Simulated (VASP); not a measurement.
Consider the following.

```yaml
crystal:
  lattice:
    - [0.00000, 2.76587, 2.76587]
    - [2.76587, 0.00000, 2.76587]
    - [2.76587, 2.76587, 0.00000]
  atoms:
    - { symbol: Na, position: [0.25000, 0.25000, 0.25000] }
    - { symbol: Na, position: [0.75000, 0.75000, 0.75000] }
    - { symbol: O, position: [0.00000, 0.00000, 0.00000] }
```

These are PBEsol GGA, VASP's PBE PAW potentials (set 64) (plane waves; VASP) values and carry that method's errors. Settings: 520 eV cut-off, 9×9×9 Γ-centred mesh, tetrahedra with Blöchl corrections, potentials Na_pv O.

Question: Predict the energy per atom (σ→0).

Answer: 
energy per atom (σ→0): -3.886 eV/atom

Total energies compare only between runs with the same potentials, cut-off and functional.

The compound is Na2O in the antifluorite structure. It was relaxed first.
